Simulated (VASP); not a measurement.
YN (rock salt) is relaxed at rising pressure, each step from the one before. Symmetry mostly holds the structure type, and other phases were not tried. The mesh and the smearing change along the series, which can leave a small step in it.

Given:

```
YN
1.0
    0.00000     2.45244     2.45244
    2.45244     0.00000     2.45244
    2.45244     2.45244     0.00000
Y N
1 1
Direct
  0.00000   0.00000   0.00000
  0.50000   0.50000   0.50000
```

Computed with PBE GGA, VASP's PBE PAW potentials (set 64) (plane waves; VASP 6.6.1). Settings: 620 eV cut-off, 9×9×9 Γ-centred mesh, Gaussian smearing of 0.050 eV up to 20 GPa (first-order Methfessel–Paxton smearing of 0.1 eV at 30 and 45 GPa; meshes of the other steps in the table), potentials Y_sv N.

```json
[
 {"P (GPa)": "0", "V (Å³/atom)": "14.75", "H − H(0) (eV/atom)": "0.000", "space group": "Fm-3m", "k-mesh": "9×9×9"},
 {"P (GPa)": "5", "V (Å³/atom)": "…", "H − H(0) (eV/atom)": "…", "space group": "Fm-3m", "k-mesh": "9×9×9"},
 {"P (GPa)": "10", "V (Å³/atom)": "13.94", "H − H(0) (eV/atom)": "0.895", "space group": "Fm-3m", "k-mesh": "9×9×9"},
 {"P (GPa)": "20", "V (Å³/atom)": "…", "H − H(0) (eV/atom)": "…", "space group": "Fm-3m", "k-mesh": "10×10×10"},
 {"P (GPa)": "30", "V (Å³/atom)": "12.81", "H − H(0) (eV/atom)": "2.559", "space group": "Fm-3m", "k-mesh": "13×13×13"},
 {"P (GPa)": "45", "V (Å³/atom)": "12.19", "H − H(0) (eV/atom)": "3.729", "space group": "Fm-3m", "k-mesh": "14×14×14"}
]
```

Question: Some entries are withheld; supply them.

Answer: 
- 20, V (Å³/atom): 13.32
- 20, H − H(0) (eV/atom): 1.745
- 5, V (Å³/atom): 14.31
- 5, H − H(0) (eV/atom): 0.454

Pressures at which the relaxation failed are left out.

The compound is YN in the rock salt structure.
